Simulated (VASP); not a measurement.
# MnGe: magnetic orders, part 2 of 3

Is MnGe a ferromagnet or an antiferromagnet at this level? The start is a computed cell from the Materials Project.

VASP 6.6.1, plane waves and PAW; the level of theory is named at each step.

Still holding for the runs below: The magnetic state follows from one typed start and may not be the lowest.

So far, largest spin moment in the PAW sphere (μB): step 2 (magnetic order, 8 atoms, start order ferro) 2.08.

**3. Magnetic order, 8 atoms, start order antiferro**

This step: PBEsol, spin-polarised, from moments of both signs; plane waves and PAW (Mn_pv, Ge_d) (VASP 6.6.1).

INCAR

```
SYSTEM = MnGe
PREC = Normal
ENCUT = 380
EDIFF = 1E-06
NELM = 150
ISMEAR = -1
SIGMA = 0.05
LREAL = .FALSE.
ALGO = Normal
GGA = PS
NBANDS = 68
ISPIN = 2
MAGMOM = 3.5 3.5 -3.5 -3.5 0 0 0 0
LMAXMIX = 4
LORBIT = 11
LWAVE = .FALSE.
LCHARG = .TRUE.
KPAR = 4
AMIX = 0.2
BMIX = 1E-04
AMIX_MAG = 0.8
BMIX_MAG = 1E-04
```

POSCAR

```
MnGe
1.0
    4.7250030600      0.0000000000      0.0000000000
    0.0000000000      4.7250030600      0.0000000000
    0.0000000000      0.0000000000      4.7250030600
Mn Ge
4 4
Direct
    0.6371118200      0.1371118200      0.3628881800
    0.1371118200      0.3628881800      0.6371118200
    0.3628881800      0.6371118200      0.1371118200
    0.8628881800      0.8628881800      0.8628881800
    0.3423633700      0.8423633700      0.6576366300
    0.8423633700      0.6576366300      0.3423633700
    0.6576366300      0.3423633700      0.8423633700
    0.1576366300      0.1576366300      0.1576366300
```

KPOINTS

```
Automatic mesh
0
Gamma
8 8 8
0 0 0
```

The projector-augmented-wave data sets are Mn_pv and Ge_d (PBE family, release 64).

Run with:

```bash
$ mpirun -np 4 vasp_std
```

What it wrote:

```text
[banner, memory and clock lines left out]
running    4 mpi-ranks, on    1 nodes
 distrk:  each k-point on    1 cores,    4 groups
 distr:  one band on    1 cores,    1 groups

 POSCAR found type information on POSCAR MnGe
 POSCAR found :  2 types and       8 ions
 [... a notice as in an earlier step ...]

 LDA part: xc-table for (Slater+PW92), standard interpolation
 POSCAR, INCAR and KPOINTS ok, starting setup
 FFT: planning ... GRIDC
 FFT: planning ... GRID_SOFT
 FFT: planning ... GRID
 WAVECAR not read
 entering main loop
       N       E                     dE             d eps       ncg     rms          rms(c)
DAV:   1     0.124939826721E+04    0.12494E+04   -0.42146E+04 43284   0.355E+03
DAV:   2     0.169815416443E+03   -0.10796E+04   -0.10399E+04 34000   0.900E+02
DAV:   3    -0.494110708723E+02   -0.21923E+03   -0.20891E+03 34096   0.255E+02
DAV:   4    -0.651311067937E+02   -0.15720E+02   -0.15382E+02 39788   0.745E+01
DAV:   5    -0.655949796345E+02   -0.46387E+00   -0.46228E+00 37864   0.148E+01    0.326E+01
DAV:   6    -0.600391162840E+02    0.55559E+01   -0.29068E+01 37564   0.319E+01    0.105E+01
DAV:   7    -0.598444569718E+02    0.19466E+00   -0.25214E+00 36816   0.109E+01    0.742E+00
DAV:   8    -0.596440320510E+02    0.20042E+00   -0.61251E-01 42452   0.519E+00    0.351E+00
DAV:   9    -0.595911303312E+02    0.52902E-01   -0.28289E-01 38952   0.309E+00    0.865E-01
DAV:  10    -0.595872598901E+02    0.38704E-02   -0.51023E-02 36384   0.175E+00    0.413E-01
DAV:  11    -0.595854328266E+02    0.18271E-02   -0.51514E-03 43516   0.693E-01    0.214E-01
DAV:  12    -0.595856155151E+02   -0.18269E-03   -0.14694E-03 34944   0.265E-01    0.113E-01
DAV:  13    -0.595856170367E+02   -0.15216E-05   -0.20247E-04 37428   0.931E-02    0.574E-02
DAV:  14    -0.595856239933E+02   -0.69566E-05   -0.57358E-05 42256   0.605E-02    0.288E-02
DAV:  15    -0.595856243430E+02   -0.34976E-06   -0.14612E-05 35872   0.266E-02    0.168E-02
DAV:  16    -0.595856256164E+02   -0.12733E-05   -0.39520E-06 26648   0.109E-02    0.106E-02
DAV:  17    -0.595856260544E+02   -0.43807E-06   -0.11051E-06 18400   0.526E-03
   1 F= -.59585626E+02 E0= -.59551171E+02  d E =-.689111E-01  mag=    -0.0000
```

Wall time 1.8 min (4 MPI ranks of AMD EPYC 9R45, shared host); peak memory 2.8 GiB.

From OUTCAR (step 3):

```text
 Found    125 irreducible k-points:

   k-points           NKPTS =    125   k-points in BZ     NKDIM =    125   number of bands    NBANDS=     68

   NELECT =     108.0000    total number of electrons

 E-fermi :   9.3153

 spin component 1
 k-point     1 :       0.0000    0.0000    0.0000
  band No.  band energies     occupation
    ...
     50       7.9768      1.00000
     51       8.1724      1.00000
     52       8.9221      0.99962
     53       9.1316      0.97525
     54       9.2288      0.84937
     55       9.4187      0.11227
     56      10.0080      0.00000
     57      10.1214      0.00000
     58      10.2963      0.00000
     59      10.6302      0.00000
    ...

 k-point     2 :       0.1250    0.0000    0.0000
  band No.  band energies     occupation
    ...
     49       7.8007      1.00000
     50       7.8892      1.00000
     51       8.2369      1.00000
     52       8.8361      0.99993
     53       9.1151      0.98207
     54       9.3694      0.25311
     55       9.3701      0.25027
     56       9.9813      0.00000
     57      10.0515      0.00000
     58      10.2462      0.00000
    ...

 k-point     3 :       0.0000    0.1250    0.0000
  band No.  band energies     occupation
    ...
     50       7.9643      1.00000
     51       8.1643      1.00000
     52       8.7809      0.99998
     53       9.1762      0.94174
     54       9.2935      0.60722
     55       9.4506      0.06262
     56       9.9562      0.00000
     57      10.0740      0.00000
     58      10.2908      0.00000
     59      10.6645      0.00000
    ...

 k-point     4 :       0.0000    0.0000    0.1250
  band No.  band energies     occupation
    ...
     50       8.0131      1.00000
     51       8.0655      1.00000
     52       8.8692      0.99987
     53       9.1288      0.97657
     54       9.2248      0.85932
     55       9.4657      0.04702
     56       9.9696      0.00000
     57      10.1796      0.00000
     58      10.2202      0.00000
     59      10.6587      0.00000
    ...

  Total       -5.3618941     -4.0318378     -4.6737117      0.0000000      0.0000000      0.0000000
  in kB      -81.4371443    -61.2360754    -70.9849400      0.0000000      0.0000000      0.0000000
  external PRESSURE =     -71.2193865 kB  Pullay stress =       0.0000000 kB

 POSITION                                       TOTAL-FORCE (eV/Angst)
 -----------------------------------------------------------------------------------
      3.01036      0.64785      1.71465        -0.169620      0.057613      0.284814
      0.64785      1.71465      3.01036        -0.169620     -0.057613     -0.284814
      1.71465      3.01036      0.64785         0.169620      0.057613     -0.284814
      4.07715      4.07715      4.07715         0.169620     -0.057613      0.284814
      1.61767      3.98017      3.10734         0.012331      0.029159      0.037813
      3.98017      3.10734      1.61767         0.012331     -0.029159     -0.037813
      3.10734      1.61767      3.98017        -0.012331      0.029159     -0.037813
      0.74483      0.74483      0.74483        -0.012331     -0.029159      0.037813
 -----------------------------------------------------------------------------------
    total drift:                                0.000016      0.000009      0.000000

  FREE ENERGIE OF THE ION-ELECTRON SYSTEM (eV)
  ---------------------------------------------------
  free  energy   TOTEN  =       -59.5856260544 eV

  energy  without entropy=      -59.5167149640  energy(sigma->0) =      -59.55117051

 total charge
# of ion       s       p       d       tot
------------------------------------------
    1        0.293   6.302   5.218  11.814
    2        0.293   6.302   5.218  11.814
    3        0.293   6.302   5.218  11.814
    4        0.293   6.302   5.218  11.814
    5        1.124   1.258  10.104  12.486
    6        1.124   1.258  10.104  12.486
    7        1.124   1.258  10.104  12.486
    8        1.124   1.258  10.104  12.486
--------------------------------------------------
tot          5.669  30.239  61.291  97.199

 magnetization (x)
# of ion       s       p       d       tot
------------------------------------------
    1        0.013   0.016   1.639   1.669
    2        0.013   0.016   1.639   1.669
    3       -0.013  -0.016  -1.639  -1.669
    4       -0.013  -0.016  -1.639  -1.669
    5       -0.004   0.009  -0.002   0.003
    6       -0.004   0.009  -0.002   0.003
    7        0.004  -0.009   0.002  -0.003
    8        0.004  -0.009   0.002  -0.003
--------------------------------------------------
tot          0.000   0.000   0.000   0.000

[... 7 parts as in an earlier step ...]

[... 5 further parts left out ...]
```

This step gave:

- electronic cycles: 17
- free energy (TOTEN): -59.5856 eV
- energy at zero smearing: -59.5512 eV
- Fermi energy: 9.315 eV

Spin moment in the PAW sphere by atom:

```
atom  spin moment in the PAW sphere (μB)
 Mn1                                1.67
 Mn2                                1.67
 Mn3                               -1.67
 Mn4                               -1.67
 Ge5                                0.00
 Ge6                                0.00
 Ge7                                0.00
 Ge8                                0.00
```

Force by atom:

```
atom  x (eV/Å)  y (eV/Å)  z (eV/Å)   size
 Mn1    -0.170     0.058     0.285  0.336
 Mn2    -0.170    -0.058    -0.285  0.336
 Mn3     0.170     0.058    -0.285  0.336
 Mn4     0.170    -0.058     0.285  0.336
 Ge5     0.012     0.029     0.038  0.049
 Ge6     0.012    -0.029    -0.038  0.049
 Ge7    -0.012     0.029    -0.038  0.049
 Ge8    -0.012    -0.029     0.038  0.049
```

Spin density in the ac plane at fractional y = 0.137, with atoms of Mn and Ge within 0.2 Å of it.

Ten even steps from '_' (0.0 e/Å³) to '@' (2.3 e/Å³), each cell a mean:
```
____________________________
____________________________
____________________________
____________________________
____________________________
____________________________
__________________..________
______________..==++::______
______________::%%@@==..____
______________..++##--______
________________..::________
____________________________
____________________________
____________________________
```
Columns run along a (4.7 Å), rows up along c (4.7 Å). Atoms in or near the plane, at fractional coordinates: Mn at (0.64, 0.36), Ge at (0.16, 0.16).

Valence density in the ac plane at fractional y = 0.137, with atoms of Mn and Ge within 0.2 Å of it. It is the smooth field of the valence electrons, not physical close to the nuclei.

Ten steps, logarithmic in the rise over the least value, from '0' (0 e/Å³) to '9' (16 e/Å³), each cell a mean:
```
11210000111111
11100000122111
00000001122110
01110001111110
01111111111000
01111111121000
00111112453100
01111125887310
12221127998411
25552126897411
58985213564211
69995211221112
58984100011011
25652000011111
```
Columns run along a (4.7 Å), rows up along c (4.7 Å). Atoms in or near the plane, at fractional coordinates: Mn at (0.64, 0.36), Ge at (0.16, 0.16).

The largest moment at the end is 1.67 μB, and the moments of the cell sum to 0.00 μB.

**4. Magnetic order, 16 atoms, start order antiferro q=(0,0,1/2)**

System of this step: MnGe. It takes space group P2_13 (No. 198, cubic). Conventional cell: a = 4.725 Å, b = 4.725 Å, c = 4.725 Å, α = 90.00°, β = 90.00°, γ = 90.00°. Nearest to Mn lie 7 Ge at 2.41 to 2.65 Å. Nearest to Ge lie 7 Mn at 2.41 to 2.65 Å. Farther neighbours are not listed.

Changes to INCAR since step 3:

```diff
@@ -10,5 +10,5 @@
 GGA = PS
-NBANDS = 68
+NBANDS = 136
 ISPIN = 2
-MAGMOM = 3.5 3.5 -3.5 -3.5 0 0 0 0
+MAGMOM = 3.5 -3.5 3.5 -3.5 3.5 -3.5 3.5 -3.5 0 0 0 0 0 0 0 0
 LMAXMIX = 4
@@ -16,3 +16,3 @@
 LWAVE = .FALSE.
-LCHARG = .TRUE.
+LCHARG = .FALSE.
 KPAR = 4
```

POSCAR

```
MnGe
1.0
    4.7250030600      0.0000000000      0.0000000000
    0.0000000000      4.7250030600      0.0000000000
    0.0000000000      0.0000000000      9.4500061200
Mn Ge
8 8
Direct
    0.6371118200      0.1371118200      0.1814440900
    0.6371118200      0.1371118200      0.6814440900
    0.1371118200      0.3628881800      0.3185559100
    0.1371118200      0.3628881800      0.8185559100
    0.3628881800      0.6371118200      0.0685559100
    0.3628881800      0.6371118200      0.5685559100
    0.8628881800      0.8628881800      0.4314440900
    0.8628881800      0.8628881800      0.9314440900
    0.3423633700      0.8423633700      0.3288183150
    0.3423633700      0.8423633700      0.8288183150
    0.8423633700      0.6576366300      0.1711816850
    0.8423633700      0.6576366300      0.6711816850
    0.6576366300      0.3423633700      0.4211816850
    0.6576366300      0.3423633700      0.9211816850
    0.1576366300      0.1576366300      0.0788183150
    0.1576366300      0.1576366300      0.5788183150
```

KPOINTS

```
Automatic mesh
0
Gamma
8 8 4
0 0 0
```

Run with:

```bash
$ mpirun -np 4 vasp_std
```

What it wrote:

```text
[banner, memory and clock lines left out]
running    4 mpi-ranks, on    1 nodes
[...]
[... a notice as in an earlier step ...]

 LDA part: xc-table for (Slater+PW92), standard interpolation
 POSCAR, INCAR and KPOINTS ok, starting setup
[...]
entering main loop
       N       E                     dE             d eps       ncg     rms          rms(c)
DAV:   1     0.307155370834E+04    0.30716E+04   -0.73287E+04 58024   0.356E+03
DAV:   2     0.539560809114E+03   -0.25320E+04   -0.24445E+04 48960   0.102E+03
DAV:   3    -0.701398093954E+02   -0.60970E+03   -0.57133E+03 48984   0.296E+02
DAV:   4    -0.128872905965E+03   -0.58733E+02   -0.56725E+02 54968   0.973E+01
[...]
DAV:  17    -0.119483946216E+03    0.31501E-05   -0.22679E-05 54576   0.478E-02    0.168E-02
DAV:  18    -0.119483945017E+03    0.11997E-05   -0.86675E-06 58024   0.226E-02    0.820E-03
DAV:  19    -0.119483945050E+03   -0.33899E-07   -0.18257E-06 27288   0.889E-03
   1 F= -.11948395E+03 E0= -.11942083E+03  d E =-.126234E+00  mag=     0.0000
```

Elapsed: 8.4 min, on 4 MPI ranks; peak memory 6.8 GiB.

OUTCAR, selected parts (step 4):

```text
  Total       -8.1933776     -8.4527981     -8.7637737      0.0000000     -0.5585368      0.0000000
  in kB      -62.2210413    -64.1910970    -66.5526663      0.0000000     -4.2415643      0.0000000
  external PRESSURE =     -64.3216016 kB  Pullay stress =       0.0000000 kB

 POSITION                                       TOTAL-FORCE (eV/Angst)
 -----------------------------------------------------------------------------------
      3.01036      0.64785      1.71465        -0.145201     -0.150166      0.187718
      3.01036      0.64785      6.43965        -0.145201     -0.150166      0.187718
      0.64785      1.71465      3.01036        -0.145201      0.150166     -0.187718
      0.64785      1.71465      7.73536        -0.145201      0.150166     -0.187718
      1.71465      3.01036      0.64785         0.217032     -0.057245      0.102212
      1.71465      3.01036      5.37286         0.217032     -0.057245      0.102212
      4.07715      4.07715      4.07715         0.217032      0.057245     -0.102212
      4.07715      4.07715      8.80215         0.217032      0.057245     -0.102212
      1.61767      3.98017      3.10734        -0.042850      0.063845     -0.025774
      1.61767      3.98017      7.83234        -0.042850      0.063845     -0.025774
      3.98017      3.10734      1.61767        -0.042850     -0.063845      0.025774
      3.98017      3.10734      6.34267        -0.042850     -0.063845      0.025774
      3.10734      1.61767      3.98017        -0.028981      0.079230      0.045378
      3.10734      1.61767      8.70517        -0.028981      0.079230      0.045378
      0.74483      0.74483      0.74483        -0.028981     -0.079230     -0.045378
      0.74483      0.74483      5.46984        -0.028981     -0.079230     -0.045378
 -----------------------------------------------------------------------------------
    total drift:                               -0.000603      0.000021      0.000001

  FREE ENERGIE OF THE ION-ELECTRON SYSTEM (eV)
  ---------------------------------------------------
  free  energy   TOTEN  =      -119.4839450504 eV

  energy  without entropy=     -119.3577113961  energy(sigma->0) =     -119.42082822

 magnetization (x)
# of ion       s       p       d       tot
------------------------------------------
    1        0.008   0.011   1.942   1.961
    2       -0.008  -0.011  -1.942  -1.961
    3        0.008   0.011   1.942   1.961
    4       -0.008  -0.011  -1.942  -1.961
    5        0.009   0.012   1.618   1.639
    6       -0.009  -0.012  -1.618  -1.639
    7        0.009   0.012   1.618   1.639
    8       -0.009  -0.012  -1.618  -1.639
    9       -0.013  -0.069   0.004  -0.078
   10        0.013   0.069  -0.004   0.078
   11       -0.013  -0.069   0.004  -0.078
   12        0.013   0.069  -0.004   0.078
   13       -0.005  -0.039   0.005  -0.039
[...]
--------------------------------------------------
tot          0.000   0.000   0.000   0.000

[... 3 further parts left out ...]
[key lines of the parts left out:]
E-fermi :   9.3063
```

The largest moment at the end is 1.96 μB, and the moments of the cell sum to 0.00 μB.

**5. Magnetic order, 16 atoms, start order antiferro q=(0,0,1/2) (run 2)**

Changes to INCAR since step 4:

```diff
@@ -12,3 +12,3 @@
 ISPIN = 2
-MAGMOM = 3.5 -3.5 3.5 -3.5 3.5 -3.5 3.5 -3.5 0 0 0 0 0 0 0 0
+MAGMOM = 3.5 -3.5 -3.5 3.5 3.5 -3.5 3.5 -3.5 0 0 0 0 0 0 0 0
 LMAXMIX = 4
```

POSCAR is that of step 4.

KPOINTS is that of step 4.

Run with:

```bash
$ mpirun -np 4 vasp_std
```

What it wrote:

```text
[... set-up lines as in an earlier step ...]
 entering main loop
       N       E                     dE             d eps       ncg     rms          rms(c)
DAV:   1     0.307522320639E+04    0.30752E+04   -0.73262E+04 57880   0.356E+03
DAV:   2     0.540109372315E+03   -0.25351E+04   -0.24475E+04 48960   0.102E+03
DAV:   3    -0.698375588893E+02   -0.60995E+03   -0.57178E+03 48976   0.296E+02
DAV:   4    -0.128528626263E+03   -0.58691E+02   -0.56607E+02 54912   0.972E+01
[...]
DAV:  57    -0.119070114325E+03    0.10122E-01   -0.11719E-02 62768   0.324E-01    0.166E+00
DAV:  58    -0.119080092677E+03   -0.99784E-02   -0.10025E-02 55992   0.472E-01    0.154E+00
DAV:  59    -0.119080195885E+03   -0.10321E-03   -0.30638E-04 53760   0.605E-02    0.155E+00
 hard stop encountered!  aborting job ...
 -----------------------------------------------------------------------------
|                                                                             |
|           W    W    AA    RRRRR   N    N  II  N    N   GGGG   !!!           |
|           W    W   A  A   R    R  NN   N  II  NN   N  G    G  !!!           |
|           W    W  A    A  R    R  N N  N  II  N N  N  G       !!!           |
|           W WW W  AAAAAA  RRRRR   N  N N  II  N  N N  G  GGG   !            |
|           WW  WW  A    A  R   R   N   NN  II  N   NN  G    G                |
|           W    W  A    A  R    R  N    N  II  N    N   GGGG   !!!           |
|                                                                             |
|     The electronic self-consistency was not achieved in the given           |
|     number of steps (NELM). The forces and other quantities evaluated       |
|     might not be reliable so examine the results carefully. If you find     |
|     spurious results, we suggest increasing NELM, if you were close to      |
|     convergence or switching to a different ALGO or adjusting the           |
|     density mixing parameters otherwise.                                    |
|                                                                             |
 -----------------------------------------------------------------------------

 soft stop encountered!  aborting job ...
   1 F= -.11908020E+03 E0= -.11900750E+03  d E =-.145396E+00  mag=     0.0000
 deleting file STOPCAR
```

Elapsed: 26 min, on 4 MPI ranks; peak memory 6.9 GiB.

The run was stopped at its time limit, and its numbers are not used.

(Continued in part 3 of 3.)

[Lines on the potential files, build, host, timing and source positions are cut from VASP's logs without a mark.]

[Logs are printed without paths, hosts, clocks, repeated set-up lines and the standing remarks that a program may print on its own settings, such as how far it seeks lower states.]

[Hosts, paths, dates, database ids (printed as entryN), source tags and the programs' standing remarks are cut or masked in the printed files.]

[Runs that stopped without an error message from VASP are left out.]

[In band tables of VASP the shares of atoms and orbitals are scaled to a sum of 1 inside the atoms' spheres.]
